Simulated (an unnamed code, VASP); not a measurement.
# AlN: VASP beside the unnamed code

Wanted: the spread between two codes on one cell, functional and k mesh. The cell is generated by rule, not measured, and may not be a known phase. The structure shown is the end of the unnamed-code relaxation below.

Calculated with the unnamed code; plane waves, with VASP 6.6.1 beside it; r2SCAN.

The structure was built from a prototype and need not be the compound's stable phase.

**1. The structure**

Symmetry: I4/mmm, No. 139, tetragonal system. Conventional cell: a = 2.942 Å, b = 2.942 Å, c = 3.951 Å, α = 90.00°, β = 90.00°, γ = 90.00°. Nearest to N lie 6 Al at 1.98 to 2.08 Å. Nearest to Al lie 6 N at 1.98 to 2.08 Å. Farther neighbours and most contacts between anions are not listed.

As a file:

```cif
data_structure
_symmetry_space_group_name_H-M 'I4/mmm'
_symmetry_Int_Tables_number 139
_cell_length_a 2.9420
_cell_length_b 2.9420
_cell_length_c 3.9508
_cell_angle_alpha 90.000
_cell_angle_beta 90.000
_cell_angle_gamma 90.000
_cell_volume 34.20
loop_
_atom_site_label
_atom_site_type_symbol
_atom_site_symmetry_multiplicity
_atom_site_Wyckoff_symbol
_atom_site_fract_x
_atom_site_fract_y
_atom_site_fract_z
_atom_site_occupancy
N1 N 2 a 0.00000 0.00000 0.00000 1
Al1 Al 2 b 0.00000 0.00000 0.50000 1
```

**2. The unnamed code: relaxation, r2SCAN**

The unnamed code runs on its default PAW (the set named soft_2) files.

This run makes the geometry at which the two programs are then compared.

input.yaml reads:

```yaml
crystal:
  lattice:
    - [2.942, 0.0, 0.0]
    - [0.0, 2.942, 0.0]
    - [0.0, 0.0, 4.0065685896]
  atoms:
    - { symbol: "N", position: [0.0, 0.0, 0.0] }
    - { symbol: Al, position: [0.5, 0.5, 0.0] }
    - { symbol: "N", position: [0.5, 0.5, 0.5] }
    - { symbol: Al, position: [0.0, 0.0, 0.5] }
kpoints:
  mp_grid: { grid: [8, 8, 6] }
scf:
  occupations: { method: fixed }
  max_iter: 120
hamiltonian:
  xc: r2scan
output: {}
relax:
  f_tol: 0.01
  max_steps: 40
  cell: { fix: [a, b, angles] }
```

Run with:

```sh
> dft run input.yaml --threads 4 --pin off --max-ram 8192MiB --backend cpu --events-out ev --progress --plain --runs-dir out
```

Numbers of over 12 decimals in the logs are rounded to 6 here.

Output:

```text
Engine: dft, aarch64-unknown-linux-gnu
Pseudopotentials: kind: paw
Pseudopotential: N, paw, valence charge 5, recommended cutoff 500 eV (meta_gga), N.paw
Pseudopotential: Al, paw, valence charge 3, recommended cutoff 500 eV (meta_gga), Al.paw
Functional definition: r2SCAN
  parameter k0 = 0.174
  parameter k1 = 0.065
  parameter a1 = 4.9479
  exchange = r2scan_x(k0 = k0, k1 = k1, a1 = a1)
  correlation = r2scan_c
Crystal: 4 atoms, lattice volume = 34.678 Å³
Basis set: ecut = 500 eV, 887 PW (Γ), exchange–correlation on 96×96×120 points (64 copies of the dense FFT grid, shifted against one another)
Bands: 12, of which v1, the nominal top of the filled ones, is band 8 counted from 1 (7 counted from 0)
Symmetry: 32 space group operations
Space group: I4/mmm (ITA 139), of the structure as read, at distance tolerance 3.3e-5 Å
k-points: 60 of 384
Non-local potential: N, projectors of the file, l = 0: 2, l = 1: 2, l = 2: 1
Non-local potential: Al, projectors of the file, l = 0: 2, l = 1: 2, l = 2: 1
PAW form: soft (Blöchl's): semilocal exchange-correlation on the pseudo side does not see the compensation charge
PAW frozen core: N, regenerated for the run's functional (the file was generated under x = pbe(κ = 0.804, μ = 0.219515), c = pbe(β = 0.066725))
PAW frozen core: Al, regenerated for the run's functional (the file was generated under x = pbe(κ = 0.804, μ = 0.219515), c = pbe(β = 0.066725))
PAW one-centre angular grid: N, 302 points (default); XC on 160 Gauss nodes
PAW one-centre angular grid: Al, 302 points (default); XC on 160 Gauss nodes
Initial density: superposition of atomic densities (neutral atoms: chi_scale 0, normalization atom), corrected by the library's trained network
Initial wavefunctions: pseudopotential atomic-orbital guess
Functional: x = r2scan, c = r2scan; τ floored in thin density (d = 2e-4 eV/Å³)
SCF iter   1: F=—  HF=-1855.953100 eV  |F-HF|=—  |Δ(HF+E_count)|=         —  Δρ=7.72e-3  dr2=2.21e-2  dr2_τ=2.93e-1  ethr=1.77e-3  ⟨swp⟩=5.4  Hψ=4028  notcnv=0  defer=100
preconditioner: auto → none  [insulator: Δε(μ)=4.704 eV  Ē_g=15.269 eV  n_scr=6 (ndim 8)  ℏωp=25.2 eV  f_vac=0.000  ε∞_Penn≈3.7]
SCF iter   2: F=—  HF=-1856.199789 eV  |F-HF|=—  |Δ(HF+E_count)|=   2.47e-1  Δρ=5.36e-3  dr2=5.99e-3  dr2_τ=2.42e-4  ethr=1.38e-4  ⟨swp⟩=2.9  Hψ=1909  notcnv=0  defer=116
SCF iter   3: F=—  HF=-1856.200783 eV  |F-HF|=—  |Δ(HF+E_count)|=   9.94e-4  Δρ=6.97e-4  dr2=1.47e-4  dr2_τ=1.81e-5  ethr=3.74e-5  ⟨swp⟩=3.1  Hψ=1313  notcnv=0  defer=120
SCF iter   4: F=—  HF=-1856.200802 eV  |F-HF|=—  |Δ(HF+E_count)|=   1.92e-5  Δρ=3.21e-4  dr2=4.02e-5  dr2_τ=2.93e-6  ethr=9.21e-7  ⟨swp⟩=2.0  Hψ=1311  notcnv=0  defer=120
SCF iter   5: F=—  HF=-1856.200803 eV  |F-HF|=—  |Δ(HF+E_count)|=   3.91e-7  Δρ=8.29e-5  dr2=2.52e-6  dr2_τ=4.89e-8  ethr=2.51e-7  ⟨swp⟩=2.7  Hψ=1174  notcnv=0  defer=20
SCF iter   6: F=—  HF=-1856.200803 eV  |F-HF|=—  |Δ(HF+E_count)|=   1.60e-7  Δρ=1.69e-5  dr2=1.07e-7  dr2_τ=1.40e-9  ethr=1.57e-8  ⟨swp⟩=2.6  Hψ=1177  notcnv=0  defer=21
SCF iter   7: F=-1856.200803 eV  HF=-1856.200803 eV  |F-HF|=8.09e-11  |Δ(HF+E_count)|=   6.58e-9  Δρ=1.32e-6  dr2=6.41e-10  dr2_τ=1.31e-11  ethr=6.25e-10  ⟨swp⟩=4.0  Hψ=2269  notcnv=0
SCF 1 converged in 7 iterations: F = -1856.200803 eV  dr2 = 6.41e-10
  greatest PAW one-centre occupation: 0.789 electrons in one spin orbital (limit 2), on the N atom at site 2 (counted from 0), in its partial waves of l = 0
relax step   1: F+E_penalty+E_count = -1856.20080288 eV  Δ(F+E_penalty+E_count) = +0.000e0 eV  max|allowed force component| = 4.074e-30 eV/Å  Δτ_max = 0.0000 Å  P = -12.365 GPa  Ω = 34.678 Å³  fix = [a, b, alpha, beta, gamma]  reactions: a -15.078, b -15.078 GPa  (7 SCF iters, dr2 threshold 1.00e-7 eV, accepted)
[...]
relax step   2: F+E_penalty+E_count = -1856.20636669 eV  Δ(F+E_penalty+E_count) = -5.564e-3 eV  max|allowed force component| = 2.034e-31 eV/Å  Δτ_max = 0.0000 Å  P = -11.222 GPa  Ω = 34.529 Å³  energy of the carried Pulay correction = +2.385e-5 eV  fix = [a, b, alpha, beta, gamma]  reactions: a -14.375, b -14.375 GPa  (4 SCF iters, dr2 threshold 4.00e-7 eV, accepted)
[...]
relax step   3: F+E_penalty+E_count = -1856.21162119 eV  Δ(F+E_penalty+E_count) = -5.254e-3 eV  max|allowed force component| = 1.363e-29 eV/Å  Δτ_max = 0.0000 Å  P = -8.261 GPa  Ω = 34.165 Å³  energy of the carried Pulay correction = +8.228e-5 eV  fix = [a, b, alpha, beta, gamma]  reactions: a -12.616, b -12.616 GPa  (5 SCF iters, dr2 threshold 4.00e-7 eV, accepted)
[...]
relax step   4: F+E_penalty+E_count = -1856.21165646 eV  Δ(F+E_penalty+E_count) = -3.527e-5 eV  max|allowed force component| = 2.157e-31 eV/Å  Δτ_max = 0.0000 Å  P = -8.519 GPa  Ω = 34.196 Å³  energy of the carried Pulay correction = +7.736e-5 eV  fix = [a, b, alpha, beta, gamma]  reactions: a -12.767, b -12.767 GPa  (3 SCF iters, dr2 threshold 4.00e-7 eV, accepted)
[...]
relax step   5: F+E_penalty+E_count = -1856.21157215 eV  Δ(F+E_penalty+E_count) = +8.431e-5 eV  max|allowed force component| = 1.972e-30 eV/Å  Δτ_max = 0.0000 Å  P = -8.517 GPa  Ω = 34.196 Å³  fix = [a, b, alpha, beta, gamma]  reactions: a -12.765, b -12.765 GPa  stress off target by 2.26e-2 GPa on what of the cell is left free  SCF on the basis re-selected at this cell (its energy is not comparable with the rows above)  (5 SCF iters)
basis re-selected at this cell: Δ(F+E_penalty+E_count) = +8.431e-5 eV, ΔP = +0.001 GPa vs the last step (what re-selecting the basis moved, of the pressure what is left beyond the Pulay correction that the steps carried, after the strain that the cell walked since its last selection, with what the two solves' SCF thresholds leave and, on support functions, any second-order correction that the steps lacked; it is no m [...]
SCF converged after 5 iterations
Free energy (F): -1856.211572 eV
Harris-Foulkes:  -1856.211572 eV  (|F-HF|=3.18e-12)
Internal energy: -1856.211572 eV  (E = F + TS)
E sigma→0 (E₀):  -1856.211572 eV
Fermi energy:    10.688216 eV
--- Per-component energies (eV) ---
  E_band       = 64.482204
  E_kinetic    = 325.056427
  E_local      = -347.756362  (includes V_loc(G=0)·N_el)
  E_nonlocal   = 105.605447
  E_hartree    = 127.832941
  E_xc         = -199.450140
  E_vxc        = -241.014544  (∫ρ·V_xc dr)
  E_paw        = -1203.856127  (= ΣΔE_a)
  E_vpaw       = -45.968535  (= ΣTr[D̂ρ^β])
  E_aug_tail   = 0.000033  (compensation charges beyond the density's cutoff)
  E_vtau       = 12.893906  (kinetic-family band-sum trace: ∫τ·v_τ [+ j·A + Jᵃ·Aᵃ] dr)
  E_ewald      = -663.464446
  E_core_change = -0.179345  (= ΣΔE_core)
  E_smearing   = -0.000000  (= −TS)
  E_closure    = 0.000000  (closes the sum)
  Σ components = -1856.211572   (vs F -1856.211572, Δ=0.00e0)
--- Forces (eV/Å), atoms counted from 1 ---
  atom   1  N     -0.00000000     0.00000000     0.00000000
  atom   2  Al     0.00000000     0.00000000     0.00000000
  atom   3  N      0.00000000     0.00000000    -0.00000000
  atom   4  Al     0.00000000     0.00000000     0.00000000
  max |Σ_I F_I| component: 2.60e-30 eV/Å
--- Stress (GPa, compression-positive) ---
      -12.764721       0.000000       0.000000
        0.000000     -12.764721       0.000000
        0.000000       0.000000      -0.022599
  P = ⅓ Tr σ = -8.5173 GPa (-85.173 kbar)
--- Relaxed structure (4 steps of the walk, 4 accepted, 1 SCFs on fresh bases) ---
  F+E_penalty+E_count = -1856.21157215 eV   max|allowed force component| = 1.972e-30 eV/Å   (the final SCF, on the basis selected at the relaxed cell)
  cell:  # Å, volume = 34.1959 Å³
    - [2.942, 0, 0.0]
    - [0, 2.942, 0.0]
    - [0.0, 0.0, 3.950830]
  atoms:
    - { symbol: N, position: [0, 0, 0.0] }
    - { symbol: Al, position: [0.5, 0.5, 0.0] }
    - { symbol: N, position: [0.5, 0.5, 0.5] }
    - { symbol: Al, position: [0, 0, 0.5] }
```

Run time: 7.8 s. Hardware: 4 threads of Arm Neoverse N1, shared host; peak memory 0.4 GiB.

**3. VASP: single point, r2SCAN**

The same cell, functional and mesh now go to VASP, with its own data sets.

Lines of VASP's logs that name or quote its potential files are left out.

INCAR reads:

```
SYSTEM = AlN
PREC = Accurate
ENCUT = 660
EDIFF = 1E-06
NELM = 120
ISMEAR = 0
SIGMA = 0.01
LREAL = .FALSE.
ALGO = Normal
METAGGA = R2SCAN
LASPH = .TRUE.
NBANDS = 14
LORBIT = 11
LWAVE = .FALSE.
LCHARG = .FALSE.
ISIF = 2
GGA_COMPAT = .FALSE.
EFERMI = MIDGAP
LMIXTAU = .TRUE.
```

POSCAR reads:

```
AlN
1.0
    2.9420000000      0.0000000000      0.0000000000
    0.0000000000      2.9420000000      0.0000000000
    0.0000000000      0.0000000000      3.9508304641
N Al
2 2
Direct
    0.0000000000      0.0000000000      0.0000000000
    0.5000000000      0.5000000000      0.5000000000
    0.5000000000      0.5000000000      0.0000000000
    0.0000000000      0.0000000000      0.5000000000
```

KPOINTS reads:

```
Automatic mesh
0
Gamma
8 8 6
0 0 0
```

PAW data sets: N and Al (PBE family, release 64).

Run with:

```sh
> mpirun -np 1 vasp_std
```

Output:

```text
[banner, memory and clock lines left out]
running    1 mpi-ranks, on    1 nodes
 distrk:  each k-point on    1 cores,    1 groups
 distr:  one band on    1 cores,    1 groups

 POSCAR found type information on POSCAR N Al
 POSCAR found :  2 types and       4 ions
|                                                                             |
|               ----> ADVICE to this user running VASP <----                  |
|                                                                             |
|     You enforced a specific xc type in the INCAR file but a different       |
|     [... a line on the potential file left out ...]
|     I HOPE YOU KNOW WHAT YOU ARE DOING!                                     |
|                                                                             |

 LDA part: xc-table for (None), standard interpolation
 POSCAR, INCAR and KPOINTS ok, starting setup
 FFT: planning ... GRIDC
 FFT: planning ... GRID_SOFT
 FFT: planning ... GRID
 WAVECAR not read
 entering main loop
       N       E                     dE             d eps       ncg     rms          rms(c)
DAV:   1     0.403057444020E+02    0.40306E+02   -0.88826E+03  1680   0.132E+03
DAV:   2    -0.410613718305E+02   -0.81367E+02   -0.74051E+02  2338   0.251E+02
DAV:   3    -0.450305687899E+02   -0.39692E+01   -0.39471E+01  2292   0.565E+01
DAV:   4    -0.450607969729E+02   -0.30228E-01   -0.30211E-01  1890   0.578E+00
DAV:   5    -0.450611626270E+02   -0.36565E-03   -0.36561E-03  2202   0.653E-01    0.110E+01
DAV:   6    -0.371823412472E+02    0.78788E+01   -0.72223E+00  2130   0.220E+01    0.484E+00
DAV:   7    -0.374746525456E+02   -0.29231E+00   -0.11557E+00  1836   0.988E+00    0.275E+00
DAV:   8    -0.390065734563E+02   -0.15319E+01   -0.74824E-01  1830   0.104E+01    0.197E+00
DAV:   9    -0.376088646857E+02    0.13977E+01   -0.59839E-01  1704   0.970E+00    0.546E-01
DAV:  10    -0.377006209632E+02   -0.91756E-01   -0.52394E-02  1950   0.244E+00    0.551E-01
DAV:  11    -0.376953331762E+02    0.52878E-02   -0.18934E-03  2094   0.445E-01    0.542E-01
DAV:  12    -0.376980624980E+02   -0.27293E-02   -0.44303E-04  1956   0.202E-01    0.433E-01
DAV:  13    -0.377005545835E+02   -0.24921E-02   -0.18705E-02  2130   0.137E+00    0.303E-01
DAV:  14    -0.377008460805E+02   -0.29150E-03   -0.83149E-04  1878   0.337E-01    0.342E-01
DAV:  15    -0.377007073707E+02    0.13871E-03   -0.14595E-04  2088   0.114E-01    0.211E-01
DAV:  16    -0.377006420587E+02    0.65312E-04   -0.31185E-04  2052   0.156E-01    0.352E-02
DAV:  17    -0.377006422140E+02   -0.15536E-06   -0.90790E-06  1980   0.351E-02
   1 F= -.37700642E+02 E0= -.37700642E+02  d E =0.000000E+00
```

OUTCAR, selected parts (step 3):

```text
ion  position               nearest neighbor table
   1  0.000  0.000  0.000-   4 1.98   4 1.98   3 2.08   3 2.08   3 2.08   3 2.08
   2  0.500  0.500  0.500-   3 1.98   3 1.98   4 2.08   4 2.08   4 2.08   4 2.08
   3  0.500  0.500  0.000-   2 1.98   2 1.98   1 2.08   1 2.08   1 2.08   1 2.08   4 2.87   4 2.87
                             4 2.87   4 2.87   4 2.87   4 2.87   4 2.87   4 2.87
   4  0.000  0.000  0.500-   1 1.98   1 1.98   2 2.08   2 2.08   2 2.08   2 2.08   3 2.87   3 2.87
                             3 2.87   3 2.87   3 2.87   3 2.87   3 2.87   3 2.87

  LATTYP: Found a simple tetragonal cell.
 ALAT       =     2.9420000000
 C/A-ratio  =     1.3429063440

 Subroutine GETGRP returns: Found 16 space group operations
 (whereof 16 operations were pure point group operations)

The static configuration has the point symmetry D_4h.

 Found     60 irreducible k-points:

   k-points           NKPTS =     60   k-points in BZ     NKDIM =     60   number of bands    NBANDS=     14

   dimension x,y,z NGX =    28 NGY =   28 NGZ =   36
   dimension x,y,z NGXF=    56 NGYF=   56 NGZF=   72

   ENCUT  =  660.0 eV  48.51 Ry    6.96 a.u.   6.16  6.16  8.28*2*pi/ulx,y,z

   NELECT =      16.0000    total number of electrons

 k-points in reciprocal lattice and weights: Automatic mesh
   0.00000000  0.00000000  0.00000000       0.003
   0.12500000  0.00000000  0.00000000       0.010
   0.25000000  0.00000000  0.00000000       0.010
   0.37500000  0.00000000  0.00000000       0.010
   0.50000000  0.00000000  0.00000000       0.005
   0.12500000  0.12500000  0.00000000       0.010
   0.25000000  0.12500000  0.00000000       0.021
   0.37500000  0.12500000  0.00000000       0.021
   0.50000000  0.12500000  0.00000000       0.010
[...]
0.50000000  0.37500000  0.50000000       0.010
   0.50000000  0.50000000  0.50000000       0.003

 average (electrostatic) potential at core
       1 -60.1920       2 -60.1920       3 -72.7060       4 -72.7060

 E-fermi :  11.8498

 k-point     1 :       0.0000    0.0000    0.0000
  band No.  band energies     occupation
    ...
      4       6.2754      2.00000
      5       6.2754      2.00000
      6       9.0550      2.00000
      7       9.4672      2.00000
      8       9.4672      2.00000
      9      14.2325      0.00000
     10      15.0537      0.00000
     11      15.3065      0.00000
     12      21.9290      0.00000
     13      21.9290      0.00000
    ...

 k-point     2 :       0.1250    0.0000    0.0000
  band No.  band energies     occupation
    ...
      4       5.4087      2.00000
      5       6.4112      2.00000
      6       8.5319      2.00000
      7       8.7536      2.00000
      8       9.3939      2.00000
      9      14.6985      0.00000
     10      16.0365      0.00000
     11      16.2084      0.00000
     12      21.1502      0.00000
     13      22.2053      0.00000
    ...

 k-point     3 :       0.2500    0.0000    0.0000
  band No.  band energies     occupation
    ...
      4       4.0003      2.00000
      5       6.7100      2.00000
      6       6.8008      2.00000
      7       7.8795      2.00000
      8       9.1482      2.00000
      9      15.5004      0.00000
     10      17.3159      0.00000
     11      18.9032      0.00000
     12      20.2773      0.00000
     13      22.4551      0.00000
    ...

  Total       -2.8874571     -2.8874571     -0.1056348      0.0000000      0.0000000      0.0000000
  in kB     -135.2858575   -135.2858575     -4.9492997      0.0000000      0.0000000      0.0000000
  external PRESSURE =     -91.8403383 kB  Pullay stress =       0.0000000 kB

  energy-cutoff  :      660.00
  volume of cell :       34.20
      direct lattice vectors                 reciprocal lattice vectors
     2.942000000  0.000000000  0.000000000     0.339904827  0.000000000  0.000000000
     0.000000000  2.942000000  0.000000000     0.000000000  0.339904827  0.000000000
     0.000000000  0.000000000  3.950830464     0.000000000  0.000000000  0.253111342

 POSITION                                       TOTAL-FORCE (eV/Angst)
 -----------------------------------------------------------------------------------
      0.00000      0.00000      0.00000         0.000000      0.000000     -0.000000
      1.47100      1.47100      1.97542        -0.000000     -0.000000      0.000000
      1.47100      1.47100      0.00000        -0.000000     -0.000000     -0.000000
      0.00000      0.00000      1.97542         0.000000      0.000000     -0.000000
 -----------------------------------------------------------------------------------
    total drift:                                0.000000      0.000000      0.000000

  FREE ENERGIE OF THE ION-ELECTRON SYSTEM (eV)
  ---------------------------------------------------
  free  energy   TOTEN  =       -37.7006422140 eV

  energy  without entropy=      -37.7006422140  energy(sigma->0) =      -37.70064221

 total charge
# of ion       s       p       d       tot
------------------------------------------
    1        1.223   2.657   0.000   3.880
    2        1.223   2.657   0.000   3.880
    3        0.307   0.392   0.000   0.699
    4        0.307   0.392   0.000   0.699
--------------------------------------------------
tot          3.060   6.099   0.000   9.159

[... 3 further parts left out ...]
```

The run ends at a pressure of -9.18 GPa.

**4. Side by side**

Known differences besides the potentials themselves: VASP keeps PBE cores, the unnamed code makes them for the functional; fixed occupations in the unnamed code, narrow Gaussian smearing in VASP; the cutoff is 500 eV in the unnamed code and 660 eV in VASP; the unnamed code's pressure holds a Pulay correction, VASP's none. Total energies have different zeros and are not compared.

Compared:

| quantity | unnamed code | VASP | difference |
| --- | --- | --- | --- |
| pressure (GPa) | -8.52 | -9.18 | +0.67 |
| gap on the k mesh (eV) | 4.763 | 4.765 | -0.002 |

A gap on the mesh is an upper bound, since the band edges may lie between its points.

**5. Outcome**

| Property | Result |
| --- | --- |
| difference in gap on the k mesh (single point, r2SCAN) | -0.0019 eV |
| difference in pressure (single point, r2SCAN) | 0.67 GPa |

In words: The difference in pressure is 0.67 GPa (single point, r2SCAN), within the 1 GPa picked in this series as the mark of a large difference. Such differences can come from data sets, numerical settings and the points named under the comparisons, not from the functional's error against experiment.

[Lines on the potential files, build, host, timing and source positions are cut from VASP's logs without a mark.]

[Logs are printed without paths, hosts, clocks, repeated set-up lines and the standing remarks that a program may print on its own settings, such as how far it seeks lower states.]

[Hosts, paths, dates, database ids (printed as entryN), source tags and the programs' standing remarks are cut or masked in the printed files.]

[VASP runs that did not converge can be left out without a line of their own.]
